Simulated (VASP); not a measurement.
C (diamond): the PBEsol mean ε∞ (DFPT) against the volume, with the cell scaled uniformly; PBEsol's own equilibrium is at 5.624 Å³/atom. VASP (PAW), 520 eV cut-off, 15×15×15 Γ-centred mesh, Gaussian smearing of 0.010 eV, potentials C.  Fit the value as a straight line in ln V.

| V (Å³/atom) | PBEsol mean ε∞ (DFPT) |
|---|---|
| 4.949 | 5.71 |
| 5.118 | 5.75 |
| 5.286 | 5.79 |
| 5.455 | 5.83 |
| 5.624 | 5.87 |
| 5.793 | 5.92 |

Problem. Fit the rows as the text says and predict the value at 5.961.

Solution. The slope against ln V is 1.31. The line misses the rows by up to 0.01 and gives 5.95 at 5.961. The run gave 5.97, +0.02 from the line.

Left out are failed runs and those whose mesh is unfit for this quantity.

The compound is C in the diamond structure.
